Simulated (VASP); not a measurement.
# FeSe2 (Pnnm) in VASP: single point with r2SCAN

Aim: the single point of FeSe2 with r2SCAN.

Everything below comes from runs of VASP 6.6.1. Logs are shortened: lines on timing, memory, paths and dates and some standing lists are left out, and cuts for length are marked.

### Step 1. The cell of the first run

Symmetry: Pnnm, No. 58, orthorhombic system. The conventional cell has a = 4.683 Å, b = 5.715 Å, c = 3.568 Å, α = 90.00°, β = 90.00°, γ = 90.00°. Fe (site symmetry 2/m) has 6 Se at 2.36 to 2.37 Å within 3.1 Å. Se (site symmetry m) has 12 Se at 2.33 to 3.57 Å and 6 Fe at 2.36 to 3.80 Å within 3.8 Å.

### Step 2. Single point, r2SCAN

Input file POSCAR:

```
FeSe2
1.0
    4.6825920000      0.0000000000      0.0000000000
    0.0000000000      5.7150670000      0.0000000000
    0.0000000000      0.0000000000      3.5677290000
Fe Se
2 4
Direct
    0.0000000000      0.0000000000      0.0000000000
    0.5000000000      0.5000000000      0.5000000000
    0.2004000000      0.3787000000      0.0000000000
    0.7996000000      0.6213000000      0.0000000000
    0.7004000000      0.1213000000      0.5000000000
    0.2996000000      0.8787000000      0.5000000000
```

Input file INCAR.step1:

```
SYSTEM = FeSe2
PREC = Accurate
ENCUT = 520
ISMEAR = -1
SIGMA = 0.1
LREAL = .FALSE.
LASPH = .TRUE.
NELM = 100
NBANDS = 29
GGA = PE
ALGO = Normal
EDIFF = 1E-4
LWAVE = .TRUE.
LCHARG = .FALSE.
```

Input file INCAR.step2:

```
SYSTEM = FeSe2
PREC = Accurate
ENCUT = 520
EDIFF = 1E-6
ISMEAR = -1
SIGMA = 0.1
LREAL = .FALSE.
LASPH = .TRUE.
NELM = 100
ALGO = Normal
ISIF = 2
LWAVE = .FALSE.
LCHARG = .FALSE.
METAGGA = R2SCAN
LMIXTAU = .TRUE.
NBANDS = 29
ISTART = 1
```

Input file KPOINTS:

```
Automatic mesh
0
G
  6 5 7
  0 0 0
```

Potentials or basis: VASP PAW PBE potentials, release 64 (Fe, Se).

Run with:

```console
$ cat potpaw_PBE.64/Fe/POTCAR potpaw_PBE.64/Se/POTCAR > POTCAR
$ cp INCAR.step1 INCAR
$ mpirun -np 1 vasp_std > vasp.out
$ cp INCAR.step2 INCAR
$ mpirun -np 1 vasp_std > vasp.out
```

OUTCAR:

```text
SYSTEM = FeSe2
   PREC = Accurate
   ENCUT = 520
   EDIFF = 1E-6
   ISMEAR = -1
   LREAL = .FALSE.
   LASPH = .TRUE.
   NELM = 100
   ISIF = 2
   METAGGA = R2SCAN
   ISTART = 1

 ion  position               nearest neighbor table
   1  0.000  0.000  0.000-   3 2.36   4 2.36   5 2.37   6 2.37   5 2.37   6 2.37
   2  0.500  0.500  0.500-   5 2.36   6 2.36   3 2.37   4 2.37   3 2.37   4 2.37
   3  0.200  0.379  0.000-   4 2.33   1 2.36   2 2.37   2 2.37
   4  0.800  0.621  0.000-   3 2.33   1 2.36   2 2.37   2 2.37
   5  0.700  0.121  0.500-   6 2.33   2 2.36   1 2.37   1 2.37
   6  0.300  0.879  0.500-   5 2.33   2 2.36   1 2.37   1 2.37

  LATTYP: Found a simple orthorhombic cell.
 ALAT       =     3.5677290000
 B/A-ratio  =     1.3124853373
 C/A-ratio  =     1.6018781135

  Lattice vectors:

 A1 = (   0.0000000000,   0.0000000000,   3.5677290000)
 A2 = (   4.6825920000,   0.0000000000,   0.0000000000)
 A3 = (   0.0000000000,   5.7150670000,   0.0000000000)

Analysis of symmetry for initial positions (statically):
=====================================================================
 Subroutine PRICEL returns:
 Original cell was already a primitive cell.

 Routine SETGRP: Setting up the symmetry group for a
 simple orthorhombic supercell.

 Subroutine GETGRP returns: Found  8 space group operations
 (whereof  4 operations were pure point group operations)
 out of a pool of  8 trial point group operations.

The static configuration has the point symmetry C_2h.
 The point group associated with its full space group is D_2h.

Analysis of symmetry for dynamics (positions and initial velocities):
=====================================================================
 Subroutine PRICEL returns:
 Original cell was already a primitive cell.

 Routine SETGRP: Setting up the symmetry group for a
 simple orthorhombic supercell.

 Subroutine GETGRP returns: Found  8 space group operations
 (whereof  4 operations were pure point group operations)
 out of a pool of  8 trial point group operations.

The dynamic configuration has the point symmetry C_2h.
 The point group associated with its full space group is D_2h.

 Subroutine INISYM returns: Found  8 space group operations
 (whereof  4 operations are pure point group operations),
 and found     1 'primitive' translations

----------------------------------------------------------------------------------------

                                     Primitive cell

  volume of cell :      95.4772

  direct lattice vectors                    reciprocal lattice vectors
     4.682592000  0.000000000  0.000000000     0.213556936  0.000000000  0.000000000
     0.000000000  5.715067000  0.000000000     0.000000000  0.174976076  0.000000000
     0.000000000  0.000000000  3.567729000     0.000000000  0.000000000  0.280290347

  length of vectors
     4.682592000  5.715067000  3.567729000     0.213556936  0.174976076  0.280290347

  position of ions in fractional coordinates (direct lattice)
     0.000000000  0.000000000  0.000000000
     0.500000000  0.500000000  0.500000000
     0.200400000  0.378700000  0.000000000
     0.799600000  0.621300000  0.000000000
     0.700400000  0.121300000  0.500000000
     0.299600000  0.878700000  0.500000000

  ion indices of the primitive-cell ions
   primitive index   ion index
                 1           1
                 2           2
                 3           3
                 4           4
                 5           5
                 6           6

----------------------------------------------------------------------------------------

 KPOINTS: Automatic mesh

Automatic generation of k-mesh.
 Grid dimensions read from file:
 generate k-points for:    6    5    7

 Generating k-lattice:

  Cartesian coordinates                     Fractional coordinates (reciprocal lattice)
     0.035592823  0.000000000  0.000000000     0.166666667  0.000000000  0.000000000
     0.000000000  0.034995215  0.000000000     0.000000000  0.200000000  0.000000000
     0.000000000  0.000000000  0.040041478     0.000000000  0.000000000  0.142857143

  Length of vectors
     0.035592823  0.034995215  0.040041478

  Shift w.r.t. Gamma in fractional coordinates (k-lattice)
     0.000000000  0.000000000  0.000000000

 Subroutine IBZKPT returns following result:
 ===========================================

 Found     48 irreducible k-points:

 Following reciprocal coordinates:
            Coordinates               Weight
  0.000000  0.000000  0.000000      1.000000
  0.166667  0.000000  0.000000      2.000000
  0.333333  0.000000  0.000000      2.000000
  0.500000  0.000000  0.000000      1.000000
  0.000000  0.200000  0.000000      2.000000
  0.166667  0.200000  0.000000      4.000000
[... 16 lines left out ...]
  0.333333  0.400000  0.142857      8.000000
  0.500000  0.400000  0.142857      4.000000
 [... further k-points ...]
   k-points           NKPTS =     48   k-points in BZ     NKDIM =     48   number of bands    NBANDS=     29
   number of dos      NEDOS =    301   number of ions     NIONS =      6
   total plane-waves  NPLWV =  48384
   dimension x,y,z NGX =    36 NGY =   48 NGZ =   28
   dimension x,y,z NGXF=    72 NGYF=   96 NGZF=   56
   ions per type =               2   4
   NGX,Y,Z   is equivalent  to a cutoff of  12.78, 13.96, 13.05 a.u.
   NGXF,Y,Z  is equivalent  to a cutoff of  25.56, 27.93, 26.09 a.u.
 SYSTEM =  FeSe2
   PREC   = accura    normal or accurate (medium, high low for compatibility)
   ISTART =      1    job   : 0-new  1-cont  2-samecut
   ICHARG =      0    charge: 1-file 2-atom 10-const
   ISPIN  =      1    spin polarized calculation?
   LNONCOLLINEAR =      F non collinear calculations
   LSORBIT =      F    spin-orbit coupling
   LASPH  =      T    aspherical Exc in radial PAW
   ENCUT  =  520.0 eV  38.22 Ry    6.18 a.u.   8.71 10.63  6.63*2*pi/ulx,y,z
   NELM   =    100;   NELMIN=  2; NELMDL=  0     # of ELM steps
   EDIFF  = 0.1E-05   stopping-criterion for ELM
   LREAL  =      F    real-space projection
   EDIFFG = 0.1E-04   stopping-criterion for IOM
   NSW    =      0    number of steps for IOM
   IBRION =     -1    ionic relax: 0-MD 1-quasi-New 2-CG
   NFREE  =      0    steps in history (QN), initial steepest desc. (CG)
   ISIF   =      2    stress and relaxation
   ISYM   =      2    0-nonsym 1-usesym 2-fastsym
   POTIM  = 0.5000    time-step for ionic-motion
   TEBEG  =    0.0;   TEEND  =   0.0 temperature during run
   PSTRESS=    0.0 pullay stress
   NELECT =      40.0000    total number of electrons
   NUPDOWN=      -1.0000    fix difference up-down
   EMIN   =  10.00;   EMAX   =-10.00  energy-range for DOS
   EFERMI =   0.00;   METHOD = LEGACY
   ISMEAR =    -1;   SIGMA  =   0.10  broadening in eV -4-tet -1-fermi 0-gaus
   EFERMI_NEDOS =   21; number of points for ismear=-14 and -15
   IALGO  =     38    algorithm
   IMIX   =      4    mixing-type and parameters
     AMIX     =   0.40;   BMIX     =  1.00
     AMIX_MAG =   1.60;   BMIX_MAG =  1.00
  volume/ion in A,a.u.               =      15.91       107.39
  Fermi-wavevector in a.u.,A,eV,Ry     =   1.224978  2.314873 20.416513  1.500571
  Thomas-Fermi vector in A             =   2.360033
   LORBIT       =      0    0 simple, 1 ext, 2 COOP (PROOUT), +10 PAW based schemes
   METAGGA = R2SCAN    functional components
   LHFCALC =     F    Hartree Fock is set to
   AEXX    =    0.0000 exact exchange contribution
   IVDW    =     0    specifies the selected vdW correction
   LEPSILON=     F    determine dielectric tensor
   LRPA    =     F    only Hartree local field effects (RPA)
 non-spin polarized calculation
  energy-cutoff  :      520.00
  volume of cell :       95.48
 maximum number of plane-waves:      2594
 NGX is ok and might be reduce to    36
   NGX = 17   NGY = 21   NGZ = 13

 number of electron      39.9999992 magnetization

 Free energy of the ion-electron system (eV)
  ---------------------------------------------------
  ext. energy  EPLUGINS =         0.00000000
  ---------------------------------------------------
  free energy    TOTEN  =       -87.54489967 eV

  energy without entropy =      -87.54317859  energy(sigma->0) =      -87.54403913

 E-fermi :   6.8560     XC(G=0): -11.9949

 val. band max:        6.3574262259   @ k =   0.3333   0.0000   0.0000
 cond. band min:       7.3881695233   @ k =   0.0000   0.4000   0.4286
 fundamental gap:      1.0307432973
 Fermi energy:         6.8560466382

 k-point     1 :       0.0000    0.0000    0.0000
  band No.  band energies     occupation
      1     -11.0335      2.00000
      2      -8.9506      2.00000
      3      -6.7638      2.00000
      4      -6.1378      2.00000
      5      -1.1867      2.00000
      6       0.4672      2.00000
[... 21 lines left out ...]
     28      12.4774      0.00000
     29      13.9659      0.00000

 k-point     2 :       0.1667    0.0000    0.0000
  band No.  band energies     occupation
      1     -10.8761      2.00000
      2      -8.9509      2.00000
      3      -6.8036      2.00000
      4      -6.5770      2.00000
      5      -0.4598      2.00000
      6      -0.3541      2.00000
[... 21 lines left out ...]
     28      12.6555      0.00000
     29      13.0171      0.00000

 k-point     3 :       0.3333    0.0000    0.0000
  band No.  band energies     occupation
      1     -10.4228      2.00000
      2      -9.1486      2.00000
      3      -7.1485      2.00000
      4      -6.9497      2.00000
      5      -1.1590      2.00000
      6      -0.7981      2.00000
[... 21 lines left out ...]
     28      11.8939      0.00000
     29      13.0124      0.00000

 k-point     4 :       0.5000    0.0000    0.0000
  band No.  band energies     occupation
      1      -9.7577      2.00000
      2      -9.7577      2.00000
      3      -7.1674      2.00000
      4      -7.1674      2.00000
      5      -1.2693      2.00000
      6      -1.2693      2.00000
[... 597 lines left out ...]
     28      13.8326      0.00000
     29      13.8963      0.00000

 k-point    23 :       0.3333    0.4000    0.1429
  band No.  band energies     occupation
      1      -9.8483      2.00000
      2      -9.4493      2.00000
      3      -7.2919      2.00000
      4      -7.0942      2.00000
      5      -0.5341      2.00000
      6       0.1070      2.00000
[... 21 lines left out ...]
     28      13.4373      0.00000
     29      13.8597      0.00000

 k-point    24 :       0.5000    0.4000    0.1429
  band No.  band energies     occupation
      1      -9.4529      2.00000
      2      -9.4529      2.00000
      3      -7.5381      2.00000
      4      -7.5381      2.00000
      5      -0.0841      2.00000
      6      -0.0841      2.00000
[... 21 lines left out ...]
     28      13.0011      0.00000
     29      14.0306      0.00000

 [... further k-points ...]
[... 5 lines left out ...]
  --------------------------------------------------------------------------------------
  -------------------------------------------------------------------------------------
  Total        5.6685196      3.3889254      1.3690864      0.0000000      0.0000000      0.0000000
  in kB       95.1219476     56.8686722     22.9742819      0.0000000      0.0000000      0.0000000
  external PRESSURE =      58.3216339 kB  Pullay stress =       0.0000000 kB

 VOLUME and BASIS-vectors are now :
 -----------------------------------------------------------------------------
  energy-cutoff  :      520.00
  volume of cell :       95.48
      direct lattice vectors                 reciprocal lattice vectors
     4.682592000  0.000000000  0.000000000     0.213556936  0.000000000  0.000000000
     0.000000000  5.715067000  0.000000000     0.000000000  0.174976076  0.000000000
     0.000000000  0.000000000  3.567729000     0.000000000  0.000000000  0.280290347

 POSITION                                       TOTAL-FORCE (eV/Angst)
 -----------------------------------------------------------------------------------
      0.00000      0.00000      0.00000         0.000000      0.000000      0.000000
      2.34130      2.85753      1.78386         0.000000      0.000000      0.000000
      0.93839      2.16430      0.00000         1.123785     -0.887906     -0.000000
      3.74420      3.55077      0.00000        -1.123785      0.887906      0.000000
      3.27969      0.69324      1.78386         1.123785      0.887906      0.000000
      1.40290      5.02183      1.78386        -1.123785     -0.887906      0.000000
 -----------------------------------------------------------------------------------
    total drift:                                0.000000      0.000000      0.000000

  FREE ENERGIE OF THE ION-ELECTRON SYSTEM (eV)
  ---------------------------------------------------
  free  energy   TOTEN  =       -87.5448996671 eV

  energy  without entropy=      -87.5431785870  energy(sigma->0) =      -87.54403913
```

It took 7.8 min on 1 thread of Intel Xeon Platinum 8375C at 2.90GHz (Ice Lake), shared host; peak memory 0.29 GiB.

What came out:

| Property | Result |
| --- | --- |
| Free energy | -87.5449 eV |
| Pressure | 5.8 GPa |
| Largest force | 1.432 eV/Å |
| Band gap on the k mesh | 1.03 eV (least direct gap 1.48 eV) |

Forces on the atoms (eV/Å):
```
Fe   0.000  0.000  0.000
Fe   0.000  0.000  0.000
Se   1.124 -0.888  0.000
Se  -1.124  0.888  0.000
Se   1.124  0.888  0.000
Se  -1.124 -0.888  0.000
```

Levels at points of the mesh, in eV from the valence-band top:
| k point | band 18 | band 19 | band 20 | band 21 | band 22 | band 23 |
| --- | --- | --- | --- | --- | --- | --- |
| (0.00, 0.00, 0.00) | -0.79 | -0.78 | -0.43 | 1.37 | 1.82 | 3.26 |
| (0.50, 0.00, 0.00) | -0.74 | -0.06 | -0.06 | 2.03 | 2.03 | 2.19 |

Caveat: the stress differs along the axes, from 2 to 10 GPa; the PAW data sets were made with another functional, which shifts forces and pressure a little. Spin polarisation is off, so any magnetic state and its effect on volume and gap are missing.
